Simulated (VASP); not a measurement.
Method: LDA (Ceperley-Alder, Perdew-Zunger), VASP's LDA PAW potentials (set 64) (plane waves; VASP).

Input for VASP

POSCAR:
```
TlBr
1
    3.8425126900     0.0000000000     0.0000000000
    0.0000000000     3.8425126900     0.0000000000
    0.0000000000     0.0000000000     3.8425126900
Tl Br
1 1
Direct
  0.0000000000   0.0000000000   0.0000000000
  0.5000000000   0.5000000000   0.5000000000
```

**INCAR**
```
# general
SYSTEM   =  TlBr
PREC     =  Accurate
ENCUT    =  400   # plane-wave cut-off (eV)
LREAL    =  .FALSE.   # projection in real space or not
LASPH    =  .TRUE.
ICHARG   =  11   # fixed density

# electronic loop
EDIFF    =  1E-7   # SCF stop (eV)
NELM     =  100
ALGO     =  Normal
LMAXMIX  =  4

# smearing
ISMEAR   =  0
SIGMA    =  0.05   # width (eV)

# output
LWAVE    =  .FALSE.
LCHARG   =  .FALSE.
LORBIT   =  11   # lm-projected
```

File KPOINTS:
```
k-points along high-symmetry lines
15
Line-mode
Reciprocal
  0.000000   0.000000   0.000000 ! GAMMA
  0.000000   0.500000   0.000000 ! X

  0.000000   0.500000   0.000000 ! X
  0.500000   0.500000   0.000000 ! M

  0.500000   0.500000   0.000000 ! M
  0.000000   0.000000   0.000000 ! GAMMA

  0.000000   0.000000   0.000000 ! GAMMA
  0.500000   0.500000   0.500000 ! R

  0.500000   0.500000   0.500000 ! R
  0.000000   0.500000   0.000000 ! X

  0.500000   0.500000   0.500000 ! R
  0.500000   0.500000   0.000000 ! M
```

POTCAR, in this order: Tl_d Br (LDA.64 set). Program: vasp_std. Read from the step before: CHGCAR.

The run wrote:

**OSZICAR**
```
       N       E                     dE             d eps       ncg     rms          rms(c)
DAV:   1     0.783098826495E+02    0.78310E+02   -0.87719E+03  2680   0.101E+03
DAV:   2    -0.359695426870E+01   -0.81907E+02   -0.79355E+02  3168   0.220E+02
DAV:   3    -0.626465357126E+01   -0.26677E+01   -0.26646E+01  2766   0.361E+01
DAV:   4    -0.627874465945E+01   -0.14091E-01   -0.14090E-01  3024   0.319E+00
DAV:   5    -0.627887140995E+01   -0.12675E-03   -0.12675E-03  2844   0.293E-01
DAV:   6    -0.627887372957E+01   -0.23196E-05   -0.23196E-05  2982   0.385E-02
DAV:   7    -0.627887378290E+01   -0.53327E-07   -0.53313E-07  2968   0.557E-03
   1 F= -.62788738E+01 E0= -.62788738E+01  d E =-.381976E-11
```

### OUTCAR
```
 val. band max:        3.4591631010   @ k =   0.0000   0.5000   0.0000

 cond. band min:       4.8087491858   @ k =   0.0000   0.5000   0.0000



 k-point     1 :       0.0000    0.0000    0.0000
  band No.  band energies     occupation
      1     -10.9885      2.00000
      2      -6.9142      2.00000
      3      -6.9142      2.00000
      4      -6.6706      2.00000
      5      -6.6706      2.00000
      6      -6.6706      2.00000
      7      -1.6039      2.00000
      8       1.6402      2.00000
      9       1.6402      2.00000
     10       1.6402      2.00000
     11       9.9803      0.00000
     12       9.9803      0.00000
     13      10.8852      0.00000
     14      10.8852      0.00000

 k-point     2 :       0.0000    0.0357    0.0000
  band No.  band energies     occupation
      1     -10.9846      2.00000
      2      -6.9140      2.00000
      3      -6.9119      2.00000
      4      -6.6718      2.00000
      5      -6.6718      2.00000
      6      -6.6705      2.00000
      7      -1.6225      2.00000
      8       1.6474      2.00000
      9       1.6474      2.00000
     10       1.6513      2.00000
     11       9.9118      0.00000
     12       9.9879      0.00000
     13      10.8600      0.00000
     14      10.8600      0.00000

 k-point     3 :       0.0000    0.0714    0.0000
  band No.  band energies     occupation
      1     -10.9729      2.00000
      2      -6.9134      2.00000
      3      -6.9052      2.00000
      4      -6.6753      2.00000
      5      -6.6753      2.00000
      6      -6.6702      2.00000
      7      -1.6769      2.00000
      8       1.6688      2.00000
      9       1.6688      2.00000
     10       1.6847      2.00000
     11       9.6975      0.00000
     12      10.0103      0.00000
     13      10.7856      0.00000
     14      10.7856      0.00000

 k-point     4 :       0.0000    0.1071    0.0000
  band No.  band energies     occupation
      1     -10.9541      2.00000
...
```

The density is held fixed in this step, so its total energy and stress have no physical meaning. Unless said otherwise, spin-orbit coupling is left out, though it shifts the bands of the heavy elements here.

The compound is TlBr in the CsCl type structure. It was relaxed first, which changed the volume by -11 %.
